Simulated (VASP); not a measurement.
The cell holds one FeAl (CsCl type) (110) slab, with vacuum along c, ions free to move until forces fall under 0.03 eV/Å, no reconstruction beyond this cell, dipole correction on.

Given:

```
AlFe
1.0
    2.86865     0.00000     0.00000
    0.00000     4.05688     0.00000
    0.00000     0.00000    28.98594
Al Fe
7 7
Direct
  0.50000   0.00000   0.28819
  0.50000   0.50000   0.36080
  0.50000   0.00000   0.42985
  0.50000   0.50000   0.50000
  0.50000   0.00000   0.57015
  0.50000   0.50000   0.63920
  0.50000   0.00000   0.71181
  0.00000   0.50000   0.29191
  0.00000   0.00000   0.35959
  0.00000   0.50000   0.43010
  0.00000   0.00000   0.50000
  0.00000   0.50000   0.56990
  0.00000   0.00000   0.64041
  0.00000   0.50000   0.70809
```

Level of theory: PBE GGA, VASP's PBE PAW potentials (set 64) (plane waves; VASP 6.6.1). Run with 400 eV cut-off, 10×7×1 Γ-centred mesh, first-order Methfessel-Paxton smearing of 0.10 eV, potentials Al Fe.

Slab and bulk use different k-meshes, so the surface energy is good to a few per cent at best.

Task: Predict its surface energy, work function, band gap (on the k-mesh).

Result: 
| Quantity | Value |
|---|---|
| surface energy | 2.35 J/m^2 |
| work function | 4.69 eV |
| band gap (on the k-mesh) | none (metal, semimetal or under 0.01 eV) |

The cell is a thin slab with vacuum, built from FeAl (CsCl type): (110) face. The run is not spin-polarised, so no magnetic state was tried.
